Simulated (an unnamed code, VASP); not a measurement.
## P (bilayer of blue phosphorene) in two plane-wave programs

One calculation is typed for both programs; each brings its own data sets and cutoff. How far apart do they land?

Calculated with the unnamed code; plane waves, with VASP 6.6.1 beside it; single point at PBE with D3(BJ) and band structure at PBE with D3(BJ).

### 1. Starting point

The cell holds 4 atoms: 4 P. Its edges and angles: a = 3.250 Å, b = 3.250 Å, c = 22.583 Å, α = 90.0°, β = 90.0°, γ = 120.0°. As first built, before any earlier steps moved the atoms: upper sheet same orientation, shifted by (0.67, 0.33). Vacuum lies along c.

As a file:

```xyz
4
Lattice="3.2497 0.0000 0.0000 -1.6248 2.8143 0.0000 0.0000 0.0000 22.5832" Properties=species:S:1:pos:R:3
P     0.0000    1.8762    8.5000
P     1.6248    0.9381    9.7416
P     3.2497    0.0000   12.8416
P     0.0000    1.8762   14.0832
```

### 2. VASP: single point, PBE with D3(BJ)

With cell and atoms fixed, the geometry can't cause a difference; cores, projectors, grids and the points listed under the comparison can.

Lines of VASP's logs that name or quote its potential files are left out.

INCAR reads:

```
SYSTEM = P
PREC = Normal
ENCUT = 350
EDIFF = 1E-05
NELM = 120
ISMEAR = 0
SIGMA = 0.03
LREAL = .FALSE.
ALGO = Fast
GGA = PE
IVDW = 12
NBANDS = 16
LORBIT = 11
LWAVE = .FALSE.
LCHARG = .FALSE.
KPAR = 4
IDIPOL = 3
LDIPOL = .TRUE.
DIPOL = 0.5 0.5 0.5
```

POSCAR reads:

```
P
1.0
    3.2496853285      0.0000000000      0.0000000000
   -1.6248426642      2.8143100488      0.0000000000
    0.0000000000      0.0000000000     22.5832425816
P
4
Direct
    0.3333333300      0.6666666700      0.3763852800
    0.6666666700      0.3333333300      0.4313650400
    1.0000000000      0.0000000000      0.5686349600
    0.3333333300      0.6666666700      0.6236147200
```

KPOINTS reads:

```
Automatic mesh
0
Gamma
12 12 1
0 0 0
```

PAW data sets: P (PBE family, release 64).

Started as:

```console
> mpirun -np 4 vasp_std
```

Numbers of over 12 decimals in the logs are rounded to 6 here.

Log:

```text
[banner, memory and clock lines left out]
running    4 mpi-ranks, on    1 nodes
 distrk:  each k-point on    1 cores,    4 groups
 distr:  one band on    1 cores,    1 groups

 POSCAR found type information on POSCAR P
 POSCAR found :  1 types and       4 ions
 LDA part: xc-table for (Slater+PW92), standard interpolation
 POSCAR, INCAR and KPOINTS ok, starting setup
 FFT: planning ... GRIDC
 FFT: planning ... GRID_SOFT
 FFT: planning ... GRID
 WAVECAR not read
 entering main loop
       N       E                     dE             d eps       ncg     rms          rms(c)
DAV:   1     0.988339091665E+02    0.98834E+02   -0.58567E+03   608   0.685E+02
DAV:   2    -0.128783191504E+02   -0.11171E+03   -0.10779E+03   872   0.150E+02
DAV:   3    -0.213712185388E+02   -0.84929E+01   -0.84500E+01   832   0.502E+01
DAV:   4    -0.215405491384E+02   -0.16933E+00   -0.16913E+00   928   0.825E+00
DAV:   5    -0.215446537583E+02   -0.41046E-02   -0.41042E-02   872   0.117E+00    0.103E+01
RMM:   6    -0.213940634765E+02    0.15059E+00   -0.83407E-02   617   0.143E+00    0.613E+00
RMM:   7    -0.213334072050E+02    0.60656E-01   -0.20312E-01   682   0.222E+00    0.288E-01
RMM:   8    -0.213340210189E+02   -0.61381E-03   -0.19067E-02   696   0.906E-01    0.782E-02
RMM:   9    -0.213345042343E+02   -0.48322E-03   -0.44013E-03   835   0.404E-01    0.129E-01
RMM:  10    -0.213345196843E+02   -0.15450E-04   -0.72174E-04   828   0.148E-01    0.281E-01
RMM:  11    -0.213346573177E+02   -0.13763E-03   -0.23737E-04   710   0.913E-02    0.177E-02
RMM:  12    -0.213346774002E+02   -0.20082E-04   -0.52492E-05   667   0.421E-02    0.102E-02
RMM:  13    -0.213346820429E+02   -0.46427E-05   -0.87182E-06   458   0.190E-02
   1 F= -.22438365E+02 E0= -.22438365E+02  d E =-.970175E-19
```

OUTCAR, selected parts (step 2):

```text
ion  position               nearest neighbor table
   1  0.333  0.667  0.376-   2 2.25   2 2.25   2 2.25
   2  0.667  0.333  0.431-   1 2.25   1 2.25   1 2.25
   3  0.000  0.000  0.569-   4 2.25   4 2.25   4 2.25
   4  0.333  0.667  0.624-   3 2.25   3 2.25   3 2.25

  LATTYP: Found a hexagonal cell.
 ALAT       =     3.2496853285
 C/A-ratio  =     6.9493628763

 Subroutine GETGRP returns: Found 12 space group operations
 (whereof  6 operations were pure point group operations)

The static configuration has the point symmetry C_3v.
 The point group associated with its full space group is D_3d.

 Found     19 irreducible k-points:

   k-points           NKPTS =     19   k-points in BZ     NKDIM =     19   number of bands    NBANDS=     16

   dimension x,y,z NGX =    16 NGY =   16 NGZ =  108
   dimension x,y,z NGXF=    32 NGYF=   32 NGZF=  216

   ENCUT  =  350.0 eV  25.72 Ry    5.07 a.u.   4.96  4.96 34.45*2*pi/ulx,y,z

   NELECT =      20.0000    total number of electrons

 k-points in reciprocal lattice and weights: Automatic mesh
   0.00000000  0.00000000  0.00000000       0.007
   0.08333333  0.00000000  0.00000000       0.042
   0.16666667  0.00000000  0.00000000       0.042
   0.25000000  0.00000000  0.00000000       0.042
   0.33333333  0.00000000  0.00000000       0.042
   0.41666667  0.00000000  0.00000000       0.042
   0.50000000  0.00000000  0.00000000       0.021
   0.08333333  0.08333333  0.00000000       0.042
   0.16666667  0.08333333  0.00000000       0.083
[...]
0.33333333  0.25000000  0.00000000       0.083
   0.33333333  0.33333333  0.00000000       0.014

 dipolmoment           0.000000      0.000000      0.000001 electrons x Angstroem

 average (electrostatic) potential at core
       1 -90.0467       2 -90.0430       3 -90.0429       4 -90.0467

 E-fermi :  -1.0816

 k-point     1 :       0.0000    0.0000    0.0000
  band No.  band energies     occupation
    ...
      6      -2.0310      2.00000
      7      -2.0309      2.00000
      8      -2.0248      2.00000
      9      -2.0248      2.00000
     10      -1.3632      2.00000
     11       1.9287      0.00000
     12       1.9287      0.00000
     13       2.0405      0.00000
     14       2.0864      0.00000
     15       2.0864      0.00000
    ...

 k-point     2 :       0.0833    0.0000    0.0000
  band No.  band energies     occupation
    ...
      6      -2.9380      2.00000
      7      -2.8945      2.00000
      8      -2.3060      2.00000
      9      -2.2670      2.00000
     10      -1.3147      2.00000
     11       1.6316      0.00000
     12       1.7857      0.00000
     13       2.2509      0.00000
     14       2.4182      0.00000
     15       2.8883      0.00000
    ...

 k-point     3 :       0.1667    0.0000    0.0000
  band No.  band energies     occupation
    ...
      6      -4.5191      2.00000
      7      -2.9226      2.00000
      8      -2.8714      2.00000
      9      -2.8119      2.00000
     10      -1.2673      2.00000
     11       0.9853      0.00000
     12       1.0867      0.00000
     13       2.8708      0.00000
     14       3.0924      0.00000
     15       3.6959      0.00000
    ...

 Edisp (eV)   -1.10368

  Total       0.27049     0.27049     0.03865     0.00000     0.00000     0.00000
  in kB       2.09827     2.09827     0.29983     0.00000     0.00000     0.00000
  external pressure =        1.50 kB  Pullay stress =        0.00 kB

  energy-cutoff  :      350.00
  volume of cell :      206.54
      direct lattice vectors                 reciprocal lattice vectors
     3.249685329  0.000000000  0.000000000     0.307722102  0.177663438  0.000000000
    -1.624842664  2.814310049  0.000000000     0.000000000  0.355326877  0.000000000
     0.000000000  0.000000000 22.583242582     0.000000000  0.000000000  0.044280621

 POSITION                                       TOTAL-FORCE (eV/Angst)
 -----------------------------------------------------------------------------------
     -0.00000      1.87621      8.50000         0.000000     -0.000000      0.041531
      1.62484      0.93810      9.74162        -0.000000     -0.000000     -0.102299
      0.00000      0.00000     12.84162        -0.000000     -0.000000      0.102299
     -0.00000      1.87621     14.08324        -0.000000      0.000000     -0.041531
 -----------------------------------------------------------------------------------
    total drift:                                0.000003     -0.000002      0.000020

  FREE ENERGIE OF THE ION-ELECTRON SYSTEM (eV)
  ---------------------------------------------------
  free  energy   TOTEN  =       -22.4383651185 eV

  energy  without entropy=      -22.4383651185  energy(sigma->0) =      -22.43836512

 vacuum level on the upper side and lower side of the slab         4.195         4.194

 total charge
# of ion       s       p       d       tot
------------------------------------------
    1        1.096   1.364   0.000   2.460
    2        1.099   1.363   0.000   2.462
    3        1.099   1.363   0.000   2.462
    4        1.096   1.364   0.000   2.460
--------------------------------------------------
tot          4.390   5.455   0.000   9.845

[... 3 further parts left out ...]
```

### 3. The unnamed code: single point, PBE with D3(BJ)

The unnamed code runs on its default PAW (the set named soft_2) files.

The same cell, functional, mesh and smearing now go to the unnamed code, which takes its cutoff from its data sets.

input.yaml reads:

```yaml
crystal:
  lattice:
    - [3.2496853285, 0.0, 0.0]
    - [-1.6248426642, 2.8143100488, 0.0]
    - [0.0, 0.0, 22.5832425816]
  atoms:
    - { symbol: P, position: [0.33333333, 0.66666667, 0.37638528] }
    - { symbol: P, position: [0.66666667, 0.33333333, 0.43136504] }
    - { symbol: P, position: [1.0, 0.0, 0.56863496] }
    - { symbol: P, position: [0.33333333, 0.66666667, 0.62361472] }
hamiltonian:
  xc: pbe
  pseudopotentials: { kind: paw }
  dispersion: d3bj
kpoints:
  mp_grid: { grid: [12, 12, 1] }
scf:
  occupations: { method: gaussian, width: 0.03 }
  n_extra_bands: 5
efield:
  axis: 3
  dipole_correction: true
  ramp_width: 0.04
output:
  forces: true
  eigenvalues: true
```

Started as:

```console
> dft run input.yaml --threads 2 --pin off --max-ram 4608MiB --backend cpu --events-out ev --progress --plain --runs-dir out
```

Log:

```text
scf.n_extra_bands = 5 over 10 filled bands (N_el = 20.0): the run solves 15 bands
Engine: dft, aarch64-unknown-linux-gnu
Pseudopotentials: kind: paw
Pseudopotential: P, paw, valence charge 5, recommended cutoff 420 eV (normal), P.paw
Functional definition: PBE
  parameter kappa = 0.804
  parameter beta = 0.066725
  exchange = pbe_x(kappa = kappa, mu = beta*pi^2/3)
  correlation = pbe_c(beta = beta)
Crystal: 4 atoms, lattice volume = 206.538 Å³
Basis set: ecut = 420 eV, 4143 PW (Γ), exchange–correlation on 48×48×320 points (8 copies of the dense FFT grid, shifted against one another)
Bands: 15, of which v1, the nominal top of the filled ones, is band 10 counted from 1 (9 counted from 0)
Symmetry: 6 space group operations
k-points: 19 of 144 (time reversal used)
Non-local potential: P, projectors of the file, l = 0: 2, l = 1: 2, l = 2: 2
PAW form: soft (Blöchl's): semilocal exchange-correlation on the pseudo side does not see the compensation charge
PAW one-centre angular grid: P, 110 points (default); XC on 64 Gauss nodes
Initial density: superposition of atomic densities (neutral atoms: chi_scale 0, normalization atom), corrected by the library's trained network
Initial wavefunctions: pseudopotential atomic-orbital guess
Functional: x = pbe(κ = 0.804, μ = 0.219515), c = pbe(β = 0.066725)
SCF iter   1: F=—  HF=-3023.639487 eV  |F-HF|=—  |Δ(HF+E_count)|=         —  Δρ=1.56e-3  dr2=2.83e-2  ethr=1.77e-3  p=0.000 e·Å  D=2.26e-14 V/Å  ΔV_dip=-0.00 eV  dr2_dipole=5.23e-8  V_vac-E_F(+/−)=4.78/4.78 eV  ⟨swp⟩=10.5  Hψ=2600  notcnv=0
efield: sawtooth ramp at fractional position 0.9800 (placed from the atoms, in the widest stretch of the axis that holds none; the zero of the levels goes with the place), width 0.0400; the density the first Hamiltonian is built on has a dipole p = 0.000 e·Å; the dipole correction subtracts the counter field D = 2.26e-14 V/Å, which shifts the + side's vacuum level by -0.00 eV against the − side's; the planar-averaged density in the ramp window peaks in size at 2.5e-6 e/Å³
preconditioner: auto → none  [insulator: Δε(μ)=1.007 eV  Ē_g=9.180 eV  σ=0.030 eV  W_gap=1.00  n_scr=12 (ndim 8)  ℏωp=11.6 eV  f_vac=0.572  D(μ)=0.00/eV (n_scr^D=0)  ε∞_Penn≈2.6]
SCF iter   2: F=—  HF=-3023.657032 eV  |F-HF|=—  |Δ(HF+E_count)|=   1.75e-2  Δρ=3.00e-3  dr2=1.51e-1  ethr=1.42e-4  p=-0.000 e·Å  D=-1.51e-4 V/Å  ΔV_dip=0.00 eV  dr2_dipole=9.01e-7  V_vac-E_F(+/−)=5.15/5.15 eV  ⟨swp⟩=4.4  Hψ=742  notcnv=0  defer=18
SCF iter   3: F=—  HF=-3023.637478 eV  |F-HF|=—  |Δ(HF+E_count)|=   1.96e-2  Δρ=6.66e-4  dr2=2.76e-3  ethr=1.42e-4  p=0.000 e·Å  D=4.56e-5 V/Å  ΔV_dip=-0.00 eV  dr2_dipole=1.28e-7  V_vac-E_F(+/−)=4.92/4.92 eV  ⟨swp⟩=3.2  Hψ=518  notcnv=0  defer=18
SCF iter   4: F=—  HF=-3023.637507 eV  |F-HF|=—  |Δ(HF+E_count)|=   2.93e-5  Δρ=1.81e-4  dr2=6.32e-5  ethr=1.38e-5  p=-0.000 e·Å  D=-2.21e-4 V/Å  ΔV_dip=0.00 eV  dr2_dipole=2.17e-6  V_vac-E_F(+/−)=4.95/4.94 eV  ⟨swp⟩=2.5  Hψ=401  notcnv=0  defer=18
SCF iter   5: F=—  HF=-3023.637529 eV  |F-HF|=—  |Δ(HF+E_count)|=   2.20e-5  Δρ=8.71e-5  dr2=7.17e-5  ethr=3.16e-7  p=0.001 e·Å  D=8.09e-4 V/Å  ΔV_dip=-0.02 eV  dr2_dipole=2.92e-5  V_vac-E_F(+/−)=4.94/4.96 eV  ⟨swp⟩=2.8  Hψ=524  notcnv=0  defer=17
SCF iter   6: F=—  HF=-3023.637546 eV  |F-HF|=—  |Δ(HF+E_count)|=   1.70e-5  Δρ=8.95e-5  dr2=1.46e-4  ethr=3.16e-7  p=-0.001 e·Å  D=-1.20e-3 V/Å  ΔV_dip=0.03 eV  dr2_dipole=6.41e-5  V_vac-E_F(+/−)=4.96/4.94 eV  ⟨swp⟩=2.1  Hψ=367  notcnv=0  defer=17
SCF iter   7: F=—  HF=-3023.637527 eV  |F-HF|=—  |Δ(HF+E_count)|=   1.92e-5  Δρ=1.21e-5  dr2=5.52e-7  ethr=3.16e-7  p=-0.000 e·Å  D=-1.35e-5 V/Å  ΔV_dip=0.00 eV  dr2_dipole=3.26e-9  V_vac-E_F(+/−)=4.95/4.95 eV  ⟨swp⟩=2.1  Hψ=350  notcnv=0  defer=17
SCF iter   8: F=—  HF=-3023.637527 eV  |F-HF|=—  |Δ(HF+E_count)|=   2.90e-8  Δρ=6.76e-6  dr2=1.83e-7  ethr=5.00e-10  p=-0.000 e·Å  D=-1.05e-5 V/Å  ΔV_dip=0.00 eV  dr2_dipole=1.99e-9  V_vac-E_F(+/−)=4.95/4.95 eV  ⟨swp⟩=12.4  Hψ=1871  notcnv=0
SCF iter   9: F=-3023.637527 eV  HF=-3023.637527 eV  |F-HF|=1.56e-10  |Δ(HF+E_count)|=   1.15e-8  Δρ=1.51e-6  dr2=5.19e-9  ethr=5.00e-10  p=-0.000 e·Å  D=-4.45e-7 V/Å  ΔV_dip=0.00 eV  dr2_dipole=2.15e-11  V_vac-E_F(+/−)=4.95/4.95 eV  ⟨swp⟩=5.1  Hψ=1043  notcnv=0
SCF 1 converged in 9 iterations: F = -3023.637527 eV  dr2 = 5.19e-9
  greatest PAW one-centre occupation: 0.819 electrons in one spin orbital (limit 2), on the P atom at site 1 (counted from 0), in its partial waves of l = 0
SCF converged after 9 iterations
Free energy (F): -3023.637527 eV
Harris-Foulkes:  -3023.637527 eV  (|F-HF|=1.56e-10)
Internal energy: -3023.637527 eV  (E = F + TS)
E sigma→0 (E₀):  -3023.637527 eV
Fermi energy:    -0.357673 eV
Dipole field:    D = 0.000006 V/Å  (p = 0.000006 e·Å, saw-weighted, corrected)
Work function:   Φ+ = 4.9472 eV   Φ− = 4.9473 eV
Levels:          The Fermi level and band energies are counted from a zero that moves with the ramp; work functions are not
--- Per-component energies (eV) ---
  E_band       = -137.246154
  E_kinetic    = 279.614706
  E_local      = -6471.855619  (includes V_loc(G=0)·N_el)
  E_nonlocal   = 136.257861
  E_hartree    = 3095.117293
  E_xc         = -244.683051
  E_vxc        = -241.298984  (∫ρ·V_xc dr)
  E_paw        = -2277.417517  (= ΣΔE_a)
  E_vpaw       = -30.201664  (= ΣTr[D̂ρ^β])
  E_aug_tail   = 0.000013  (compensation charges beyond the density's cutoff)
  E_efield     = 0.000000  (sawtooth field / dipole correction)
  E_vefield    = 0.000000  (∫n·V_field dr)
  E_ewald      = 2460.432577
  E_disp       = -1.103790  (pairwise vdW)
  E_smearing   = -0.000000  (= −TS)
  E_closure    = -0.000000  (closes the sum)
  Σ components = -3023.637527   (vs F -3023.637527, Δ=0.00e0)
--- Forces (eV/Å), atoms counted from 1 ---
  atom   1  P      0.00000000    -0.00000000    -0.03874320
  atom   2  P     -0.00000000     0.00000000    -0.01870370
  atom   3  P      0.00000000    -0.00000000     0.01871293
  atom   4  P     -0.00000000     0.00000000     0.03873788
  max |Σ_I F_I| component: 3.91e-6 eV/Å
--- Band table (eV; the first three rows and the last of 19) ---
  k-point 0: bands = [... 6 lower, -1.6600, -1.6538, -1.6538, -0.9635, 2.3037, 2.3037, 2.3845, 2.4598, ... 1 higher]
  k-point 1: bands = [... 6 lower, -2.5229, -1.9345, -1.8958, -0.9145, 2.0034, 2.1560, 2.6267, 2.7924, ... 1 higher]
  k-point 2: bands = [... 6 lower, -2.5238, -2.4991, -2.4401, -0.8654, 1.3566, 1.4587, 3.2505, 3.4702, ... 1 higher]
  k-point 18: bands = [... 6 lower, -3.5143, -3.4823, -3.4823, -3.2277, 0.5324, 0.5324, 3.0770, 3.9506, ... 1 higher]
```

Wall time 4.9 s (2 threads of Arm Neoverse V2, shared host); peak memory 0.38 GiB; 8.4 s of CPU time.

Reading the cycles: dr2 is the Hartree energy of the density residual (eV), the measure of convergence; HF is the Harris–Foulkes estimate of the energy, which meets the free energy F at convergence.

### 4. Comparison

Known differences besides the PAW data sets themselves: the cutoff is 420 eV in the unnamed code and 350 eV in VASP (PREC = Normal); VASP leaves aspherical gradient terms in its spheres out (LASPH is not set), the unnamed code keeps them. Total energies have different zeros and are not compared.

Both answers:

```tsv
quantity	unnamed code	VASP	difference
gap on the k mesh (eV)	1.009	1.040	-0.031
```

Forces (eV/Å; atoms numbered as in POSCAR):

```tsv
atom	unnamed code x, y, z	VASP x, y, z
P1	0.000, 0.000, -0.039	0.000, 0.000, 0.042
P2	0.000, 0.000, -0.019	0.000, 0.000, -0.102
P3	0.000, 0.000, 0.019	0.000, 0.000, 0.102
P4	0.000, 0.000, 0.039	0.000, 0.000, -0.042
```

The forces differ by 47 meV/Å r.m.s., which is 105.0 % of the r.m.s. force of 0.05 eV/Å (both taken over all components).

### 5. Further runs

The difference is large enough to ask for its cause, so further runs change the set-up of one program at a time, as the table lists.

```tsv
run	r.m.s. force difference (meV/Å)
as above	47
The unnamed code's larger PAW set (cutoff 510 eV)	37
norm-conserving potentials (cutoff 599 eV)	52
```

Wall times of the further runs, in the table's order: the unnamed code 6.8 s and the unnamed code 7.8 s, on 2 threads of Arm Neoverse V2, shared host.

(Continued in part 2 of 2.)

[Lines on the potential files, build, host, timing and source positions are cut from VASP's logs without a mark.]

[Logs are printed without paths, hosts, clocks, repeated set-up lines and the standing remarks that a program may print on its own settings, such as how far it seeks lower states.]

[Hosts, paths, dates, database ids (printed as entryN), source tags and the programs' standing remarks are cut or masked in the printed files.]
